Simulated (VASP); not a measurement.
These are PBE GGA, VASP's PBE PAW potentials (set 64) (plane waves; VASP) values and carry that method's errors.

The input files of a VASP run:

### POSCAR
```
Ga31P32
1
   11.0671092084     0.0000000000     0.0000000000
    0.0000000000    11.0671092084     0.0000000000
   -0.0000000000    -0.0000000000    11.0671092084
Ga P
31 32
Direct
  0.5000000000   0.0000000000   0.0000000000
  0.7500000000   0.2500000000   0.0000000000
  0.7500000000   0.0000000000   0.2500000000
  0.0000000000   0.0000000000   0.0000000000
  0.2500000000   0.2500000000   0.0000000000
  0.5000000000   0.5000000000   0.0000000000
  0.7500000000   0.7500000000   0.0000000000
  0.2500000000   0.0000000000   0.2500000000
  0.5000000000   0.2500000000   0.2500000000
  0.7500000000   0.5000000000   0.2500000000
  0.5000000000   0.0000000000   0.5000000000
  0.7500000000   0.2500000000   0.5000000000
  0.7500000000   0.0000000000   0.7500000000
  0.0000000000   0.5000000000   0.0000000000
  0.2500000000   0.7500000000   0.0000000000
  0.0000000000   0.2500000000   0.2500000000
  0.2500000000   0.5000000000   0.2500000000
  0.5000000000   0.7500000000   0.2500000000
  0.0000000000   0.0000000000   0.5000000000
  0.2500000000   0.2500000000   0.5000000000
  0.7500000000   0.7500000000   0.5000000000
  0.2500000000   0.0000000000   0.7500000000
  0.5000000000   0.2500000000   0.7500000000
  0.7500000000   0.5000000000   0.7500000000
  0.0000000000   0.7500000000   0.2500000000
  0.0000000000   0.5000000000   0.5000000000
  0.2500000000   0.7500000000   0.5000000000
  0.0000000000   0.2500000000   0.7500000000
  0.2500000000   0.5000000000   0.7500000000
  0.5000000000   0.7500000000   0.7500000000
  0.0000000000   0.7500000000   0.7500000000
  0.6250000000   0.1250000000   0.1250000000
  0.8750000000   0.3750000000   0.1250000000
  0.8750000000   0.1250000000   0.3750000000
  0.1250000000   0.1250000000   0.1250000000
  0.3750000000   0.3750000000   0.1250000000
  0.6250000000   0.6250000000   0.1250000000
  0.8750000000   0.8750000000   0.1250000000
  0.3750000000   0.1250000000   0.3750000000
  0.6254280000   0.3792870000   0.3786450000
  0.8750000000   0.6250000000   0.3750000000
  0.6250000000   0.1250000000   0.6250000000
  0.8750000000   0.3750000000   0.6250000000
  0.8750000000   0.1250000000   0.8750000000
  0.1250000000   0.6250000000   0.1250000000
  0.3750000000   0.8750000000   0.1250000000
  0.1250000000   0.3750000000   0.3750000000
  0.3759700000   0.6267510000   0.3753700000
  0.6250000000   0.8750000000   0.3750000000
  0.1250000000   0.1250000000   0.6250000000
  0.3761140000   0.3792970000   0.6265190000
  0.6245130000   0.6224720000   0.6285380000
  0.8750000000   0.8750000000   0.6250000000
  0.3750000000   0.1250000000   0.8750000000
  0.6250000000   0.3750000000   0.8750000000
  0.8750000000   0.6250000000   0.8750000000
  0.1250000000   0.8750000000   0.3750000000
  0.1250000000   0.6250000000   0.6250000000
  0.3750000000   0.8750000000   0.6250000000
  0.1250000000   0.3750000000   0.8750000000
  0.3750000000   0.6250000000   0.8750000000
  0.6250000000   0.8750000000   0.8750000000
  0.1250000000   0.8750000000   0.8750000000
```

### KPOINTS
```
Regular mesh
0
G
  1 1 1
```

**INCAR**
```
# general
SYSTEM =Ga31P32
PREC   =Normal
ENCUT  =400
LREAL  =Auto
LASPH  =.TRUE.
ISYM   =0
NELECT =251.0

# electronic loop
EDIFF  =1E-5
NELM   =100
NELMIN =4
ALGO   =Fast
LMAXMIX=4

# smearing
ISMEAR =0
SIGMA  =0.05

# functional
GGA    =PE

# spin
ISPIN  =2
MAGMOM =63*0.0476
NUPDOWN=3

# ions
IBRION =2
NSW    =60
ISIF   =2
EDIFFG =-0.03

# output
LWAVE  =.FALSE.
LCHARG =.FALSE.
LORBIT =10
```

POTCAR, in this order: Ga P (PBE.64 set). Program: vasp_gam.

Output

**OSZICAR**
```
...
DAV:   3    -0.286807067788E+03   -0.17420E+03   -0.16982E+03   768   0.703E+01
DAV:   4    -0.292537704316E+03   -0.57306E+01   -0.56679E+01   752   0.143E+01
DAV:   5    -0.292706284702E+03   -0.16858E+00   -0.16825E+00   776   0.261E+00    0.267E+01
RMM:   6    -0.286572809189E+03    0.61335E+01   -0.10925E+01   632   0.479E+00    0.159E+01
RMM:   7    -0.285794708109E+03    0.77810E+00   -0.14728E+01   632   0.537E+00    0.479E+00
RMM:   8    -0.285652878021E+03    0.14183E+00   -0.11961E+00   637   0.229E+00    0.314E+00
RMM:   9    -0.285572312412E+03    0.80566E-01   -0.67567E-01   632   0.136E+00    0.726E-01
RMM:  10    -0.285573817631E+03   -0.15052E-02   -0.63299E-02   635   0.576E-01    0.413E-01
RMM:  11    -0.285575839003E+03   -0.20214E-02   -0.16232E-02   658   0.261E-01    0.267E-01
RMM:  12    -0.285577345496E+03   -0.15065E-02   -0.41849E-03   673   0.133E-01    0.114E-01
RMM:  13    -0.285577814008E+03   -0.46851E-03   -0.16997E-03   647   0.786E-02    0.450E-02
RMM:  14    -0.285577892356E+03   -0.78349E-04   -0.47567E-04   676   0.412E-02    0.477E-02
RMM:  15    -0.285577915255E+03   -0.22899E-04   -0.11113E-04   615   0.211E-02    0.195E-02
RMM:  16    -0.285577929701E+03   -0.14445E-04   -0.62048E-05   568   0.143E-02    0.652E-03
RMM:  17    -0.285577931802E+03   -0.21011E-05   -0.15433E-05   388   0.748E-03
   1 F= -.28557793E+03 E0= -.28554226E+03  d E =-.285578E+03  mag=     3.0000
       N       E                     dE             d eps       ncg     rms          rms(c)
DAV:   1    -0.285631833300E+03   -0.53904E-01   -0.14924E+00   704   0.212E+00    0.746E-01
RMM:   2    -0.285641676021E+03   -0.98427E-02   -0.11116E-01   632   0.693E-01    0.206E-01
RMM:   3    -0.285643268741E+03   -0.15927E-02   -0.19217E-02   648   0.300E-01    0.131E-01
RMM:   4    -0.285643436866E+03   -0.16812E-03   -0.37284E-03   683   0.133E-01    0.116E-01
RMM:   5    -0.285643329430E+03    0.10744E-03   -0.95748E-04   636   0.631E-02    0.507E-02
RMM:   6    -0.285643382663E+03   -0.53233E-04   -0.52903E-04   634   0.390E-02    0.234E-02
RMM:   7    -0.285643373087E+03    0.95760E-05   -0.93306E-05   588   0.196E-02
   2 F= -.28564337E+03 E0= -.28560645E+03  d E =-.654413E-01  mag=     3.0000
       N       E                     dE             d eps       ncg     rms          rms(c)
DAV:   1    -0.285648890220E+03   -0.55076E-02   -0.28359E-01   704   0.929E-01    0.321E-01
RMM:   2    -0.285650767712E+03   -0.18775E-02   -0.21129E-02   632   0.305E-01    0.902E-02
RMM:   3    -0.285651036646E+03   -0.26893E-03   -0.34463E-03   640   0.131E-01    0.568E-02
RMM:   4    -0.285651069450E+03   -0.32804E-04   -0.71518E-04   683   0.590E-02    0.523E-02
RMM:   5    -0.285651053564E+03    0.15886E-04   -0.17386E-04   620   0.275E-02    0.235E-02
RMM:   6    -0.285651063404E+03   -0.98398E-05   -0.98880E-05   583   0.170E-02
   3 F= -.28565106E+03 E0= -.28561367E+03  d E =-.731316E-01  mag=     3.0000
       N       E                     dE             d eps       ncg     rms          rms(c)
DAV:   1    -0.285651085099E+03   -0.31535E-04   -0.28693E-03   752   0.947E-02    0.336E-02
RMM:   2    -0.285651108188E+03   -0.23089E-04   -0.24292E-04   632   0.321E-02    0.115E-02
RMM:   3    -0.285651113329E+03   -0.51416E-05   -0.47620E-05   475   0.147E-02    0.853E-03
RMM:   4    -0.285651114110E+03   -0.78091E-06   -0.88047E-06   361   0.662E-03
   4 F= -.28565111E+03 E0= -.28561366E+03  d E =-.731823E-01  mag=     3.0000
       N       E                     dE             d eps       ncg     rms          rms(c)
DAV:   1    -0.285655964212E+03   -0.48509E-02   -0.12888E-01   672   0.656E-01    0.225E-01
RMM:   2    -0.285656802549E+03   -0.83834E-03   -0.96949E-03   632   0.216E-01    0.656E-02
RMM:   3    -0.285656960900E+03   -0.15835E-03   -0.17271E-03   646   0.945E-02    0.464E-02
RMM:   4    -0.285656983278E+03   -0.22378E-04   -0.34481E-04   685   0.422E-02    0.412E-02
RMM:   5    -0.285656980562E+03    0.27159E-05   -0.12830E-04   631   0.227E-02    0.182E-02
RMM:   6    -0.285656990942E+03   -0.10380E-04   -0.83686E-05   595   0.152E-02    0.109E-02
RMM:   7    -0.285656990512E+03    0.43055E-06   -0.13870E-05   388   0.771E-03
   5 F= -.28565699E+03 E0= -.28561906E+03  d E =-.587640E-02  mag=     3.0000
       N       E                     dE             d eps       ncg     rms          rms(c)
DAV:   1    -0.285657941127E+03   -0.95018E-03   -0.85816E-02   688   0.536E-01    0.184E-01
RMM:   2    -0.285658512965E+03   -0.57184E-03   -0.65232E-03   632   0.177E-01    0.536E-02
RMM:   3    -0.285658620597E+03   -0.10763E-03   -0.11561E-03   644   0.776E-02    0.381E-02
RMM:   4    -0.285658636976E+03   -0.16379E-04   -0.23852E-04   683   0.350E-02    0.337E-02
RMM:   5    -0.285658637271E+03   -0.29436E-06   -0.92231E-05   624   0.192E-02
   6 F= -.28565864E+03 E0= -.28562051E+03  d E =-.752316E-02  mag=     3.0000
       N       E                     dE             d eps       ncg     rms          rms(c)
DAV:   1    -0.285660241673E+03   -0.16047E-02   -0.73377E-02   704   0.467E-01    0.140E-01
RMM:   2    -0.285660667067E+03   -0.42539E-03   -0.47258E-03   632   0.148E-01    0.385E-02
RMM:   3    -0.285660761624E+03   -0.94556E-04   -0.93814E-04   662   0.664E-02    0.363E-02
RMM:   4    -0.285660768855E+03   -0.72317E-05   -0.13973E-04   638   0.282E-02    0.316E-02
RMM:   5    -0.285660763531E+03    0.53241E-05   -0.36129E-05   444   0.137E-02
   7 F= -.28566076E+03 E0= -.28562256E+03  d E =-.212626E-02  mag=     3.0000
       N       E                     dE             d eps       ncg     rms          rms(c)
DAV:   1    -0.285660955643E+03   -0.18679E-03   -0.92950E-02   656   0.526E-01    0.160E-01
RMM:   2    -0.285661486081E+03   -0.53044E-03   -0.59284E-03   632   0.166E-01    0.449E-02
RMM:   3    -0.285661606398E+03   -0.12032E-03   -0.11919E-03   662   0.748E-02    0.410E-02
RMM:   4    -0.285661615557E+03   -0.91587E-05   -0.17631E-04   654   0.318E-02    0.358E-02
RMM:   5    -0.285661608107E+03    0.74500E-05   -0.42915E-05   479   0.152E-02
   8 F= -.28566161E+03 E0= -.28562338E+03  d E =-.297084E-02  mag=     3.0000
       N       E                     dE             d eps       ncg     rms          rms(c)
DAV:   1    -0.285662366232E+03   -0.75068E-03   -0.98522E-02   696   0.500E-01    0.138E-01
RMM:   2    -0.285662897679E+03   -0.53145E-03   -0.56437E-03   632   0.151E-01    0.416E-02
RMM:   3    -0.285663020277E+03   -0.12260E-03   -0.11692E-03   666   0.685E-02    0.408E-02
RMM:   4    -0.285663030197E+03   -0.99197E-05   -0.17198E-04   619   0.291E-02    0.357E-02
RMM:   5    -0.285663022734E+03    0.74623E-05   -0.36388E-05   441   0.134E-02
   9 F= -.28566302E+03 E0= -.28562480E+03  d E =-.141463E-02  mag=     3.0000
       N       E                     dE             d eps       ncg     rms          rms(c)
DAV:   1    -0.285662923618E+03    0.10658E-03   -0.71729E-02   664   0.425E-01    0.120E-01
RMM:   2    -0.285663303973E+03   -0.38036E-03   -0.40877E-03   632   0.128E-01    0.376E-02
RMM:   3    -0.285663395327E+03   -0.91354E-04   -0.87007E-04   664   0.589E-02    0.355E-02
RMM:   4    -0.285663403519E+03   -0.81922E-05   -0.13097E-04   606   0.253E-02    0.307E-02
RMM:   5    -0.285663398206E+03    0.53132E-05   -0.27553E-05   419   0.118E-02
  10 F= -.28566340E+03 E0= -.28562523E+03  d E =-.179010E-02  mag=     3.0000
       N       E                     dE             d eps       ncg     rms          rms(c)
DAV:   1    -0.285663597343E+03   -0.19382E-03   -0.81366E-02   704   0.465E-01    0.130E-01
RMM:   2    -0.285664040791E+03   -0.44345E-03   -0.47212E-03   632   0.144E-01    0.373E-02
RMM:   3    -0.285664129078E+03   -0.88286E-04   -0.87936E-04   644   0.645E-02    0.345E-02
RMM:   4    -0.285664141334E+03   -0.12256E-04   -0.16650E-04   642   0.284E-02    0.323E-02
RMM:   5    -0.285664134171E+03    0.71621E-05   -0.29872E-05   431   0.126E-02
  11 F= -.28566413E+03 E0= -.28562602E+03  d E =-.735966E-03  mag=     3.0000
```

OUTCAR:
```
------------------------ aborting loop because EDIFF is reached ----------------------------------------
  FORCE on cell =-STRESS in cart. coord.  units (eV):
  Direction    XX          YY          ZZ          XY          YZ          ZX
  --------------------------------------------------------------------------------------
  Total      -16.6050932    -16.5776967    -16.5983491      0.0793868     -0.0149359      0.0568462
  in kB      -19.6267917    -19.5944098    -19.6188203      0.0938332     -0.0176539      0.0671907
  external PRESSURE =     -19.6133406 kB  Pullay stress =       0.0000000 kB
  volume of cell :     1355.51
      direct lattice vectors                 reciprocal lattice vectors
    11.067109208  0.000000000  0.000000000     0.090357832  0.000000000  0.000000000
     0.000000000 11.067109208  0.000000000     0.000000000  0.090357832  0.000000000
     0.000000000  0.000000000 11.067109208     0.000000000  0.000000000  0.090357832
  FREE ENERGIE OF THE ION-ELECTRON SYSTEM (eV)
  ---------------------------------------------------
  free  energy   TOTEN  =      -285.6641341715 eV

  energy  without entropy=     -285.5879049478  energy(sigma->0) =     -285.62601956

 total charge

# of ion       s       p       d       tot
------------------------------------------
    1        1.057   1.200   0.147   2.404
    2        1.049   1.213   0.151   2.413
    3        1.049   1.214   0.151   2.413
    4        1.048   1.212   0.151   2.411
    5        1.049   1.215   0.151   2.415
    6        1.049   1.208   0.150   2.408
    7        1.049   1.213   0.151   2.413
    8        1.049   1.214   0.151   2.414
    9        1.052   1.206   0.150   2.408
   10        1.052   1.204   0.149   2.405
   11        1.049   1.209   0.151   2.408
   12        1.052   1.205   0.149   2.406
   13        1.049   1.214   0.151   2.414
   14        1.057   1.198   0.147   2.403
   15        1.048   1.212   0.151   2.411
   16        1.049   1.214   0.151   2.414
   17        1.052   1.208   0.150   2.410
   18        1.051   1.205   0.150   2.407
   19        1.057   1.199   0.147   2.404
   20        1.052   1.207   0.150   2.409
   21        1.052   1.206   0.150   2.408
   22        1.049   1.214   0.151   2.414
   23        1.052   1.205   0.150   2.407
   24        1.051   1.204   0.149   2.405
   25        1.049   1.214   0.151   2.413
   26        1.049   1.208   0.150   2.407
   27        1.051   1.204   0.150   2.405
   28        1.049   1.213   0.151   2.412
   29        1.052   1.203   0.149   2.404
   30        1.052   1.203   0.149   2.404
   31        1.049   1.213   0.151   2.413
   32        1.021   1.493   0.000   2.515
   33        1.021   1.493   0.000   2.514
   34        1.021   1.493   0.000   2.514
   35        1.017   1.502   0.000   2.519
   36        1.016   1.505   0.000   2.521
   37        1.016   1.504   0.000   2.520
   38        1.017   1.502   0.000   2.519
   39        1.016   1.505   0.000   2.521
   40        1.053   1.415   0.000   2.468
   41        1.016   1.504   0.000   2.520
   42        1.016   1.505   0.000   2.521
   43        1.016   1.504   0.000   2.520
   44        1.017   1.502   0.000   2.519
   45        1.021   1.494   0.000   2.515
   46        1.021   1.494   0.000   2.515
   47        1.016   1.505   0.000   2.521
   48        1.053   1.414   0.000   2.467
   49        1.016   1.505   0.000   2.521
   50        1.021   1.494   0.000   2.515
   51        1.053   1.414   0.000   2.468
   52        1.053   1.414   0.000   2.467
   53        1.021   1.494   0.000   2.515
   54        1.021   1.494   0.000   2.515
   55        1.016   1.504   0.000   2.520
   56        1.021   1.493   0.000   2.515
   57        1.021   1.493   0.000   2.515
   58        1.016   1.503   0.000   2.520
   59        1.016   1.504   0.000   2.520
   60        1.021   1.493   0.000   2.514
   61        1.016   1.503   0.000   2.519
   62        1.021   1.493   0.000   2.514
   63        1.017   1.502   0.000   2.519
--------------------------------------------------
tot         65.298  85.096   4.653 155.047

 magnetization (x)

# of ion       s       p       d       tot
------------------------------------------
    1       -0.003   0.014   0.005   0.016
    2       -0.001   0.001   0.003   0.002
    3       -0.001   0.001   0.003   0.002
    4       -0.001   0.002   0.003   0.004
    5       -0.001   0.001   0.003   0.002
    6       -0.001   0.006   0.003   0.009
    7       -0.001   0.001   0.003   0.002
    8       -0.001   0.001   0.003   0.002
    9       -0.002   0.007   0.006   0.011
   10       -0.002   0.007   0.006   0.011
   11       -0.001   0.006   0.003   0.009
   12       -0.002   0.007   0.006   0.011
   13       -0.001   0.001   0.003   0.002
   14       -0.003   0.014   0.005   0.016
   15       -0.001   0.001   0.003   0.002
   16       -0.001   0.001   0.003   0.002
   17       -0.002   0.007   0.007   0.011
   18       -0.002   0.007   0.007   0.011
...
```
(Selected blocks of OUTCAR.)

### CONTCAR
```
Ga31P32
   1.00000000000000
    11.0671092083999998    0.0000000000000000    0.0000000000000000
     0.0000000000000000   11.0671092083999998    0.0000000000000000
     0.0000000000000000    0.0000000000000000   11.0671092083999998
  Ga              P
    31    32
Direct
     0.4998298580974914    0.0004164494029597    0.0001345880046747
     0.7498259220145163    0.2499326428422905    0.0005325991343741
     0.7498349885549136    0.9998109534253965    0.2505909658709385
     0.9999413404687426    0.0000493269964912    0.0000046150346527
     0.2504891151873883    0.2503707744595255    0.0003830763715063
     0.5002492840000646    0.4997867171858151    0.0002207879093764
     0.7498028841033866    0.7498112540749604    0.0001028210006611
     0.2504320138659400    0.0005669575466223    0.2504413029457586
     0.5008538595092127    0.2521864159110407    0.2522827998491470
     0.7479785304787895    0.4992752677045681    0.2522840458449723
     0.5002465748988673    0.0001601573203588    0.5001225067917595
     0.7478179483017272    0.2523998730178393    0.4991287270465273
     0.7496367913723817    0.0003674248412426    0.7496440497700929
     0.9999884043057810    0.5000969508787314    0.0002338001442253
     0.2499223520200525    0.7501993971497380    0.0004200132927474
     0.0003761222508041    0.2503772058000571    0.2504794531570849
     0.2518573236463866    0.5005626345974635    0.2517620468754009
     0.4995299110711328    0.7483044925310003    0.2517789650036379
     0.9998685507189565    0.0002598702393211    0.4999248410484519
     0.2520861251588970    0.2520082184028812    0.5007662216781305
     0.7482224371741449    0.7480750511669774    0.5008291629986654
     0.2502612739477843    0.0000256580038599    0.7498386130671918
     0.4993332317431234    0.2520575110825143    0.7481263334473727
     0.7482795560913480    0.5004562127625667    0.7483546923634806
     0.9998942039633869    0.7499717607289894    0.2504005995610954
     0.0000641034917011    0.4998377627822638    0.5000161068421357
     0.2518129062041987    0.7485157739163982    0.4995263983705918
     0.0003221098757961    0.2500276994215130    0.7498405672316908
     0.2518753339506744    0.4995920187353838    0.7482960637615693
     0.5006112048281202    0.7482070849920784    0.7485776438090264
     0.9999758483884404    0.7500023122177093    0.7497174897427886
     0.6251916549155803    0.1251679252772940    0.1256624659235991
     0.8747940260116200    0.3747642295877992    0.1255852037513247
     0.8747491293146381    0.1255518198225705    0.3747911708289297
     0.1250609115827831    0.1251331434628384    0.1250245955412315
     0.3751282580784180    0.3749856695528960    0.1254367542413865
     0.6251716386492376    0.6250304694994123    0.1253354050049419
     0.8749648951004606    0.8750383134201117    0.1250986491579418
     0.3751426095435021    0.1255161946321948    0.3751361952980616
     0.6227397689957485    0.3773037156341202    0.3771883379545877
     0.8748024276591283    0.6251816173551012    0.3750864586496608
     0.6250218775785925    0.1255626905679409    0.6249938407004130
     0.8749442149187849    0.3748294380172038    0.6251703807847919
     0.8749328457966424    0.1250930310554712    0.8750226121093185
     0.1251609535112157    0.6251893775658022    0.1255247477611976
     0.3748574402093285    0.8750447283897044    0.1254928504173982
     0.1254565827970023    0.3751201903468390    0.3751352196111320
     0.3763205319091256    0.6236421400087480    0.3763030915338199
     0.6250711922457145    0.8747422062172474    0.3752437816053388
     0.1254272241192763    0.1252452237544567    0.6250839475518152
     0.3766898436973630    0.3768111802230873    0.6233175222303270
     0.6235126933404120    0.6234151452429668    0.6236260696697370
     0.8746471192547705    0.8749964939235019    0.6252509333502601
     0.3747231122781113    0.1254467134937591    0.8748380727132841
     0.6251425447081222    0.3747796222395514    0.8751032192247815
     0.8748684844214000    0.6252987770177764    0.8748349329570291
     0.1253846384954697    0.8749850272490514    0.3747712204228731
     0.1251958306262689    0.6252064825624528    0.6250283588067868
     0.3751499335460970    0.8749011355730876    0.6252636892868614
     0.1254862690132156    0.3747875688615531    0.8749169561170590
     0.3748143916628624    0.6251779400839192    0.8752695807441655
     0.6253091159046436    0.8750065984385269    0.8748348583440064
     0.1249427304303170    0.8751403607844566    0.8749389797362068
```

The cell is charged, with a uniform compensating background. The supercell is sampled at Γ alone, which is coarse: total energies, pressure and levels can be off, energies of defects by several tenths of an eV.

The cell is a supercell with a defect, built from GaP (zinc blende): vac_Ga, charge +2. NUPDOWN holds the total moment at 3 μB, a high-spin state. This run doesn't show whether it is the ground state: a state of lower spin may lie lower in energy.
